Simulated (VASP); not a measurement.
## LiH in VASP 6.6.1, single-point calculation

INCAR

```
NBANDS = 9
IVDW = 11
LASPH = .TRUE.
ALGO = Damped
LCHARG = .FALSE.
ISIF = 2
NELM = 96
LREAL = .FALSE.
LWAVE = .FALSE.
TIME = 0.4
SIGMA = 0.01
EDIFF = 1E-7
ISMEAR = 0
IBRION = -1
NSW = 0
ENCUT = 520
METAGGA = MBJ
PREC = Accurate
```

KPOINTS

```
KPOINTS created by Atomic Simulation Environment
0
Gamma
10 10 10
0 0 0
```

POSCAR

```
Li H
 1.0000000000000000
    -0.0000000000000000    2.1451220115935112    2.1451220115935112
     2.1451220115935112   -0.0000000000000000    2.1451220115935112
     2.1451220115935112    2.1451220115935112   -0.0000000000000000
 Li  H
   1   1
Cartesian
 -0.0000000000000000 -0.0000000000000000 -0.0000000000000000
  1.0725610057967556  1.0725610057967556  1.0725610057967556
```

The recommended PBE PAW datasets give the neutral cell 4 valence electrons.

Command

```
mpirun -np 1 vasp_std
```

**Question.** How does this run end, and what does it give?

**Answer.** VASP stopped before the first electronic step.

Standard output (part)

```
POSCAR found type information on POSCAR LiH
 POSCAR found :  2 types and       2 ions
|     EEEEEEE  RRRRRR   RRRRRR   OOOOOOO  RRRRRR      ###     ###     ###     |
|     E        R     R  R     R  O     O  R     R     ###     ###     ###     |
|     E        R     R  R     R  O     O  R     R     ###     ###     ###     |
|     EEEEE    RRRRRR   RRRRRR   O     O  RRRRRR       #       #       #      |
|     E        R    R   R    R   O     O  R    R      ###     ###     ###     |
|     EEEEEEE  R     R  R     R  OOOOOOO  R     R     ###     ###     ###     |
|     Unsupported xc functional, please specify VDW_S6, VDW_S8, VDW_SR        |
|     and VDW_SR8 in the INCAR file.                                          |
|       ---->  I REFUSE TO CONTINUE WITH THIS SICK JOB ... BYE!!! <----       |
```

Run time: the VASP run behind this (2 atoms in its input) lasted 0.4 s of wall time on one MPI rank of Intel Xeon 6975P-C. The host was shared with other jobs, which can slow a run.
